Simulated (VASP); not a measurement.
Output of a VASP run:

### OSZICAR
```
       N       E                     dE             d eps       ncg     rms          rms(c)
DAV:   1     0.937868879131E+02    0.93787E+02   -0.53938E+03  1104   0.167E+03
DAV:   2     0.213155314162E+01   -0.91655E+02   -0.83487E+02  1352   0.177E+02
DAV:   3    -0.797611420306E+01   -0.10108E+02   -0.10015E+02  1256   0.675E+01
DAV:   4    -0.906493375510E+01   -0.10888E+01   -0.10875E+01  1960   0.226E+01
DAV:   5    -0.908889711353E+01   -0.23963E-01   -0.23961E-01  1448   0.304E+00    0.295E+01
DAV:   6    -0.124919355445E+02   -0.34030E+01   -0.30932E+00  1264   0.127E+01    0.195E+01
DAV:   7    -0.114735227976E+02    0.10184E+01   -0.98836E-01  1576   0.108E+01    0.108E+01
DAV:   8    -0.114691219544E+02    0.44008E-02   -0.75814E-01  1368   0.113E+01    0.503E+00
DAV:   9    -0.114286472607E+02    0.40475E-01   -0.14797E-01  1512   0.502E+00    0.171E+00
DAV:  10    -0.114112548617E+02    0.17392E-01   -0.21085E-02  1608   0.113E+00    0.843E-01
DAV:  11    -0.114109156717E+02    0.33919E-03   -0.35358E-03  1808   0.556E-01    0.630E-01
DAV:  12    -0.114106867426E+02    0.22893E-03   -0.10865E-03  1656   0.282E-01    0.423E-01
DAV:  13    -0.114106394779E+02    0.47265E-04   -0.31817E-04  1568   0.150E-01    0.114E-01
DAV:  14    -0.114106332718E+02    0.62062E-05   -0.59065E-05  1864   0.754E-02    0.364E-02
DAV:  15    -0.114106342191E+02   -0.94732E-06   -0.91061E-06  1816   0.264E-02
   1 F= -.11410634E+02 E0= -.11370688E+02  d E =-.798915E-01  mag=     7.3612
```

File OUTCAR:
```
------------------------ aborting loop because EDIFF is reached ----------------------------------------
  FORCE on cell =-STRESS in cart. coord.  units (eV):
  Direction    XX          YY          ZZ          XY          YZ          ZX
  --------------------------------------------------------------------------------------
  Total       -0.6011662     -0.6011662     -0.6011662     -0.0000000     -0.0000000      0.0000000
  in kB      -22.4884818    -22.4884818    -22.4884818     -0.0000000     -0.0000000      0.0000000
  external PRESSURE =     -22.4884818 kB  Pullay stress =       0.0000000 kB
  volume of cell :       42.83
      direct lattice vectors                 reciprocal lattice vectors
    -2.204085000  2.204085000  2.204085000     0.000000000  0.226851505  0.226851505
     2.204085000 -2.204085000  2.204085000     0.226851505  0.000000000  0.226851505
     2.204085000  2.204085000 -2.204085000     0.226851505  0.226851505  0.000000000
 POSITION                                       TOTAL-FORCE (eV/Angst)
 -----------------------------------------------------------------------------------
      0.00000      0.00000      0.00000         0.000000      0.000000      0.000000
 -----------------------------------------------------------------------------------
    total drift:                                0.000000      0.000000      0.000000
  FREE ENERGIE OF THE ION-ELECTRON SYSTEM (eV)
  ---------------------------------------------------
  free  energy   TOTEN  =       -11.4106342191 eV

  energy  without entropy=      -11.3307427620  energy(sigma->0) =      -11.37068849

 total charge

# of ion       s       p       d       f       tot
--------------------------------------------------
    1        2.083   5.687   0.303   6.626  14.699

 magnetization (x)

# of ion       s       p       d       f       tot
--------------------------------------------------
    1       -0.003  -0.082   0.150   6.624   6.689
```
(Selected blocks of OUTCAR.)

**POSCAR**
```
Eu
1
   -2.2040850000     2.2040850000     2.2040850000
    2.2040850000    -2.2040850000     2.2040850000
    2.2040850000     2.2040850000    -2.2040850000
Eu
1
Direct
  0.0000000000   0.0000000000   0.0000000000
```

Task: Reconstruct the remaining input files.

Result: One answer among several that fit: the input of the run itself, PBE GGA, plane waves, VASP's PBE PAW potentials (set 64).

### INCAR
```
LCHARG=.FALSE.
GGA=PE
LMAXMIX=6
ISPIN=2   ! spin-polarised
ENCUT=300   ! plane-wave cut-off (eV)
ALGO=Normal   ! blocked Davidson
LWAVE=.FALSE.
PREC=Accurate
LORBIT=11
ISMEAR=0
SIGMA=0.272   ! width (eV)
ISIF=2
LASPH=.TRUE.   ! aspherical one-centre terms
LREAL=.FALSE.
EDIFF=1E-6
SYSTEM=Eu
NELM=100   ! most electronic steps
```

### KPOINTS
```
Automatic
0
G
 6 6 6
```

POTCAR, in this order: Eu (PBE.64 set). Program: vasp_std. The INCAR's line for the spin-polarised start is left out here.

At this cut-off the stress carries a Pulay error, which pulls relaxed volumes low.  The run starts spin-polarised, and its one-atom cell allows only ferromagnetic order, whereas real Eu metal orders in a spin spiral at low temperature.

The structure comes from a computed database's Eu entry; how it stands against other phases isn't given here. The cell was not relaxed at this level. The k-mesh is coarse (spacing up to 0.34 per Å, 2π included), so the numbers may not be converged in it. The run is one of a series of settings (KPOINTS 6×6×6 Γ-centred mesh against the base run), some of them coarse on purpose.
